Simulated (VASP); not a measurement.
# KMo (Pm-3m) in VASP: a series of runs

Runs on KMo. Level: PBE. Tasks: single point, relaxation of cell and atoms.

Everything below comes from runs of VASP 6.6.1. Logs are shortened: lines on timing, memory, paths and dates and some standing lists are left out, and cuts for length are marked.

**1. The crystal as given**

Symmetry: Pm-3m, No. 221, cubic system. Conventional cell: a = 3.727 Å, b = 3.727 Å, c = 3.727 Å, α = 90.00°, β = 90.00°, γ = 90.00°. K (site symmetry m-3m) is surrounded by 8 Mo at 3.23 Å. Mo (site symmetry m-3m) has 8 K at 3.23 Å as nearest neighbours.

The cell was built by a generator and needn't be a form met in nature.

**2. Single point, PBE**

The input, INCAR:

```
PREC = Accurate
ENCUT = 520
EDIFF = 1E-7
ISMEAR = 0
SIGMA = 0.1
LREAL = False
LASPH = True
NELM = 100
ALGO = Normal
ISIF = 2
LWAVE = False
LCHARG = False
GGA = PE
NBANDS = 18
```

The input, KPOINTS:

```
regular mesh
0
Gamma
  8 8 8
```

The input, POSCAR:

```
KMo
1.0
    3.7271450900      0.0000000000      0.0000000000
    0.0000000000      3.7271450900      0.0000000000
    0.0000000000      0.0000000000      3.7271450900
K Mo
1 1
Direct
    0.0000000000      0.0000000000      0.0000000000
    0.5000000000      0.5000000000      0.5000000000
```

Potentials or basis: VASP PAW PBE potentials, release 64 (K_sv, Mo_sv).

Run with:

```sh
cat potpaw_PBE.64/K_sv/POTCAR potpaw_PBE.64/Mo_sv/POTCAR > POTCAR
mpirun -np 1 vasp_std > vasp.out
```

OUTCAR:

```text
PREC = Accurate
   ENCUT = 520
   EDIFF = 1E-7
   ISMEAR = 0
   LREAL = False
   LASPH = True
   NELM = 100
   ISIF = 2
   GGA = PE

 ion  position               nearest neighbor table
   1  0.000  0.000  0.000-   2 3.23   2 3.23   2 3.23   2 3.23   2 3.23   2 3.23   2 3.23   2 3.23

   2  0.500  0.500  0.500-   1 3.23   1 3.23   1 3.23   1 3.23   1 3.23   1 3.23   1 3.23   1 3.23

  LATTYP: Found a simple cubic cell.
 ALAT       =     3.7271450900

  Lattice vectors:

 A1 = (   3.7271450900,   0.0000000000,   0.0000000000)
 A2 = (   0.0000000000,   3.7271450900,   0.0000000000)
 A3 = (   0.0000000000,   0.0000000000,   3.7271450900)

Analysis of symmetry for initial positions (statically):
=====================================================================
 Subroutine PRICEL returns:
 Original cell was already a primitive cell.

 Routine SETGRP: Setting up the symmetry group for a
 simple cubic supercell.

 Subroutine GETGRP returns: Found 48 space group operations
 (whereof 48 operations were pure point group operations)
 out of a pool of 48 trial point group operations.

The static configuration has the point symmetry O_h .

Analysis of symmetry for dynamics (positions and initial velocities):
=====================================================================
 Subroutine PRICEL returns:
 Original cell was already a primitive cell.

 Routine SETGRP: Setting up the symmetry group for a
 simple cubic supercell.

 Subroutine GETGRP returns: Found 48 space group operations
 (whereof 48 operations were pure point group operations)
 out of a pool of 48 trial point group operations.

The dynamic configuration has the point symmetry O_h .

 Subroutine INISYM returns: Found 48 space group operations
 (whereof 48 operations are pure point group operations),
 and found     1 'primitive' translations

----------------------------------------------------------------------------------------

                                     Primitive cell

  volume of cell :      51.7760

  direct lattice vectors                    reciprocal lattice vectors
     3.727145090  0.000000000  0.000000000     0.268301871  0.000000000  0.000000000
     0.000000000  3.727145090  0.000000000     0.000000000  0.268301871  0.000000000
     0.000000000  0.000000000  3.727145090     0.000000000  0.000000000  0.268301871

  length of vectors
     3.727145090  3.727145090  3.727145090     0.268301871  0.268301871  0.268301871

[... 73 lines left out ...]
   ICHARG =      2    charge: 1-file 2-atom 10-const
   ISPIN  =      1    spin polarized calculation?
   LNONCOLLINEAR =      F non collinear calculations
   LSORBIT =      F    spin-orbit coupling
   LASPH  =      T    aspherical Exc in radial PAW
   ENCUT  =  520.0 eV  38.22 Ry    6.18 a.u.   6.93  6.93  6.93*2*pi/ulx,y,z
   NELM   =    100;   NELMIN=  2; NELMDL= -5     # of ELM steps
   EDIFF  = 0.1E-06   stopping-criterion for ELM
   LREAL  =      F    real-space projection
   EDIFFG = 0.1E-05   stopping-criterion for IOM
   NSW    =      0    number of steps for IOM
   IBRION =     -1    ionic relax: 0-MD 1-quasi-New 2-CG
   NFREE  =      0    steps in history (QN), initial steepest desc. (CG)
   ISIF   =      2    stress and relaxation
   ISYM   =      2    0-nonsym 1-usesym 2-fastsym
   POTIM  = 0.5000    time-step for ionic-motion
   TEBEG  =    0.0;   TEEND  =   0.0 temperature during run
   PSTRESS=    0.0 pullay stress
   NELECT =      23.0000    total number of electrons
   NUPDOWN=      -1.0000    fix difference up-down
   EMIN   =  10.00;   EMAX   =-10.00  energy-range for DOS
   EFERMI =   0.00;   METHOD = LEGACY
   ISMEAR =     0;   SIGMA  =   0.10  broadening in eV -4-tet -1-fermi 0-gaus
   EFERMI_NEDOS =   21; number of points for ismear=-14 and -15
   IALGO  =     38    algorithm
   IMIX   =      4    mixing-type and parameters
     AMIX     =   0.40;   BMIX     =  1.00
     AMIX_MAG =   1.60;   BMIX_MAG =  1.00
  volume/ion in A,a.u.               =      25.89       174.70
  Fermi-wavevector in a.u.,A,eV,Ry     =   1.249130  2.360514 21.229538  1.560327
  Thomas-Fermi vector in A             =   2.383185
   LORBIT       =      0    0 simple, 1 ext, 2 COOP (PROOUT), +10 PAW based schemes
   GGA     = PE    functional components
   LHFCALC =     F    Hartree Fock is set to
   AEXX    =    0.0000 exact exchange contribution
   IVDW    =     0    specifies the selected vdW correction
   LEPSILON=     F    determine dielectric tensor
   LRPA    =     F    only Hartree local field effects (RPA)
 non-spin polarized calculation
 Gauss-broadening in eV      SIGMA  =   0.10
  energy-cutoff  :      520.00
  volume of cell :       51.78
 maximum number of plane-waves:      1408
 NGX is ok and might be reduce to    28
   NGX = 13   NGY = 13   NGZ = 13

 number of electron      23.0000005 magnetization

 Free energy of the ion-electron system (eV)
  ---------------------------------------------------
  ext. energy  EPLUGINS =         0.00000000
  ---------------------------------------------------
  free energy    TOTEN  =        -6.29215557 eV

  energy without entropy =       -6.26532333  energy(sigma->0) =       -6.27873945

 E-fermi :   3.8543     XC(G=0):  -9.7918

 val. band max:        3.8399200463   @ k =   0.3750   0.2500   0.1250
 cond. band min:       3.8788909636   @ k =   0.5000   0.2500   0.0000
 fundamental gap:      0.0389709172
 Fermi energy:         3.8543494966

 k-point     1 :       0.0000    0.0000    0.0000
  band No.  band energies     occupation
      1     -56.7810      2.00000
      2     -30.8489      2.00000
      3     -30.8489      2.00000
      4     -30.8489      2.00000
      5     -25.8347      2.00000
      6      -9.2768      2.00000
[... 481 lines left out ...]
      5     -25.7736      2.00000
      6      -9.6266      2.00000
[... 10 lines left out ...]
     17      10.4254      0.00000
     18      12.1451      0.00000

 [... further k-points ...]
[... 5 lines left out ...]
  --------------------------------------------------------------------------------------
  -------------------------------------------------------------------------------------
  Total       -0.0132904     -0.0132904     -0.0132904     -0.0000000      0.0000000      0.0000000
  in kB       -0.4112616     -0.4112616     -0.4112616     -0.0000000      0.0000000      0.0000000
  external PRESSURE =      -0.4112616 kB  Pullay stress =       0.0000000 kB

 VOLUME and BASIS-vectors are now :
 -----------------------------------------------------------------------------
  energy-cutoff  :      520.00
  volume of cell :       51.78
      direct lattice vectors                 reciprocal lattice vectors
     3.727145090  0.000000000  0.000000000     0.268301871  0.000000000  0.000000000
     0.000000000  3.727145090  0.000000000     0.000000000  0.268301871  0.000000000
     0.000000000  0.000000000  3.727145090     0.000000000  0.000000000  0.268301871

 POSITION                                       TOTAL-FORCE (eV/Angst)
 -----------------------------------------------------------------------------------
      0.00000      0.00000      0.00000         0.000000      0.000000      0.000000
      1.86357      1.86357      1.86357         0.000000      0.000000      0.000000
 -----------------------------------------------------------------------------------
    total drift:                                0.000000      0.000000      0.000000

  FREE ENERGIE OF THE ION-ELECTRON SYSTEM (eV)
  ---------------------------------------------------
  free  energy   TOTEN  =        -6.2921555739 eV

  energy  without entropy=       -6.2653233289  energy(sigma->0) =       -6.27873945
```

Run time: 11 s. Hardware: 1 thread of Intel Xeon 6975P-C (Granite Rapids), shared host; peak memory 0.17 GiB.

Results:

* Free energy: -6.2922 eV
* Pressure: 0.0 GPa
* Band gap on the k mesh: none (metal or under the smearing width)

Levels at points of the mesh, in eV from the Fermi level:
| k point | band 7 | band 8 | band 9 | band 10 | band 11 | band 12 | band 13 | band 14 | band 15 | band 16 |
| --- | --- | --- | --- | --- | --- | --- | --- | --- | --- | --- |
| (0.00, 0.00, 0.00) | -13.13 | -13.13 | -3.56 | -1.47 | -1.47 | 0.58 | 0.58 | 0.58 | 6.12 | 6.12 |
| (0.50, 0.00, 0.00) | -13.11 | -13.11 | -1.43 | -0.98 | 0.03 | 0.22 | 0.22 | 0.75 | 2.05 | 4.64 |
| (0.50, 0.50, 0.00) | -13.47 | -13.06 | -1.62 | -1.30 | -0.16 | -0.16 | 1.34 | 2.51 | 2.74 | 2.74 |
| (0.50, 0.50, 0.50) | -13.45 | -13.45 | -0.46 | -0.46 | -0.46 | 1.39 | 1.39 | 2.03 | 2.03 | 2.03 |

**3. Relaxation of cell and atoms, PBE**

This run uses another cell than the first one, of 41.61 Å³/atom, 1.607 times its volume.

The input, INCAR:

```
ALGO = Normal
EDIFF = 1E-7
EDIFFG = -0.003
ENCUT = 600
GGA = PE
IBRION = 2
ISIF = 3
ISMEAR = 0
LASPH = T
LCHARG = F
LREAL = F
LWAVE = F
NELM = 100
NSW = 100
PREC = Accurate
SIGMA = 0.1
```

The input, KPOINTS:

```
k-points
0
Gamma
  8 8 8
```

The input, POSCAR:

```
KMo
1.0
    4.3659213100      0.0000000000      0.0000000000
    0.0000000000      4.3659213100      0.0000000000
    0.0000000000      0.0000000000      4.3659213100
K Mo
1 1
Direct
    0.0000000000      0.0000000000      0.0000000000
    0.5000000000      0.5000000000      0.5000000000
```

Potentials or basis: VASP PAW PBE potentials, release 64 (K_sv, Mo_sv).

Run with:

```sh
cat potpaw_PBE.64/K_sv/POTCAR potpaw_PBE.64/Mo_sv/POTCAR > POTCAR
mpirun -np 1 vasp_std > vasp.out
```

Wall time 3.8 min (1 thread of Intel Xeon 6975P-C (Granite Rapids), shared host); peak memory 0.26 GiB.

Results (log left out):

| Property | Result |
| --- | --- |
| Free energy | -6.2949 eV |
| Relaxed volume | 25.88 Å³/atom |
| Relaxed cell | a = 3.727 Å, b = 3.727 Å, c = 3.727 Å, α = 90.00°, β = 90.00°, γ = 90.00° |
| Space group after relaxing (to 0.05 Å) | Pm-3m (No. 221) |
| Energy gained by relaxing | 388.1 meV/atom |
| Ionic steps | 19 |
| Pressure after relaxing | 0.0 GPa |
| Band gap on the k mesh | none (metal or under the smearing width) |

The path:
```
step  energy change (eV)  largest force (eV/Å)  pressure (GPa)  volume (Å³)
   1              0.0000                0.0000           -5.20        83.22
   2             -0.4795                0.0000           -4.63        68.00
   3             -0.7494                0.0000           -1.95        55.88
   4             -0.0102                0.0000           20.78        36.12
   5             -0.7733                0.0000           -0.70        53.05
   6             -0.7762                0.0000            0.03        51.70
   7             -0.7758                0.0000           -0.27        52.23
   8             -0.7758                0.0000           -0.26        52.22
   9             -0.7759                0.0000           -0.24        52.18
  10             -0.7759                0.0000           -0.24        52.18
  11             -0.7759                0.0000           -0.25        52.18
  12             -0.7759                0.0000           -0.24        52.17
  13             -0.7759                0.0000           -0.23        52.16
  14             -0.7759                0.0000           -0.22        52.14
  15             -0.7760                0.0000           -0.20        52.10
  16             -0.7761                0.0000           -0.16        52.03
  17             -0.7762                0.0000           -0.07        51.88
  18             -0.7761                0.0000            0.10        51.58
  19             -0.7762                0.0000            0.00        51.75
```

Final structure:
```
K Mo
1.0
     3.72658    0.00000    0.00000
     0.00000    3.72658    0.00000
     0.00000    0.00000    3.72658
K Mo
1 1
Direct
  0.00000 0.00000 0.00000
  0.50000 0.50000 0.50000
```

Levels at points of the mesh, in eV from the Fermi level:
```csv
k point,band 8,band 9,band 10,band 11,band 12,band 13,band 14,band 15
"(0.00, 0.00, 0.00)",-13.13,-3.56,-1.48,-1.48,0.58,0.58,0.58,6.12
"(0.50, 0.00, 0.00)",-13.11,-1.43,-0.98,0.03,0.22,0.22,0.75,2.05
"(0.50, 0.50, 0.00)",-13.06,-1.62,-1.30,-0.16,-0.16,1.34,2.51,2.75
"(0.50, 0.50, 0.50)",-13.45,-0.46,-0.46,-0.46,1.39,1.39,2.03,2.03
```

Caveat: the volume moved by over 15 % at a fixed basis, so the end points are rough.
